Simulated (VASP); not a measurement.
Data:

```xyz
3
Lattice="0.0000 2.8548 2.8548 2.8548 0.0000 2.8548 2.8548 2.8548 0.0000" Properties=species:S:1:pos:R:3 pbc="T T T"
Li     1.4274     1.4274     1.4274
Li     4.2823     4.2823     4.2823
S      2.8548     2.8548     0.0000
```

Computed with PBE GGA, VASP's PBE PAW potentials (set 64) (plane waves; VASP). Run with 520 eV cut-off, 7×7×7 Γ-centred mesh, Gaussian smearing of 0.010 eV, potentials Li_sv S.

Task: Give the electronic dielectric tensor ε∞ (DFPT, local fields included).

Result: 
```
3.89  0.00  0.00
0.00  3.89  0.00
0.00  0.00  3.89
```

Task: Give the Born effective charges.

Result: 
```json
[
 {"atom": "Li1", "Z*xx": "0.95", "Z*yy": "0.95", "Z*zz": "0.95", "mean": "0.95"},
 {"atom": "Li2", "Z*xx": "0.95", "Z*yy": "0.95", "Z*zz": "0.95", "mean": "0.95"},
 {"atom": "S3", "Z*xx": "-1.90", "Z*yy": "-1.90", "Z*zz": "-1.90", "mean": "-1.90"}
]
```

Task: And the static tensor with the ions free?

Result: 
```
7.83  0.00  0.00
0.00  7.83  0.00
0.00  0.00  7.83
```

Task: Which frequencies do the optical Γ-point modes have (no LO-TO splitting)?

Result: 313 (×3), 374 (×3) cm⁻¹.

The compound is Li2S in the antifluorite structure. It was relaxed first.
